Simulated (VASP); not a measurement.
A 63-atom supercell of SiC (zinc blende) holds B on the C site with a neighbouring Si vacancy in charge state +0. Its atoms are relaxed twice with PBE, for total moments of 1 and 3 μB, and the energies are then computed with HSE06 at these fixed positions, with the moment held. The numbers are results of HSE06 screened hybrid, VASP's PBE PAW potentials (set 64) (plane waves; VASP), not measurements. Run with PREC = Normal, LREAL = Auto, ISYM = 0, EDIFF = 1E-5, 400 eV cut-off, 1×1×1 Γ-centred mesh, Gaussian smearing of 0.050 eV, potentials Si C B.

The supercell is sampled at Γ alone, which is coarse: total energies, pressure and levels can be off, energies of defects by several tenths of an eV.

**Question.** Which spin state lies lower, and by how much?

**Answer.** The state with 1 μB lies lower, by 0.65 eV.

The cell is a supercell with a defect, built from SiC (zinc blende). The cell's shape comes from a PBE relaxation.
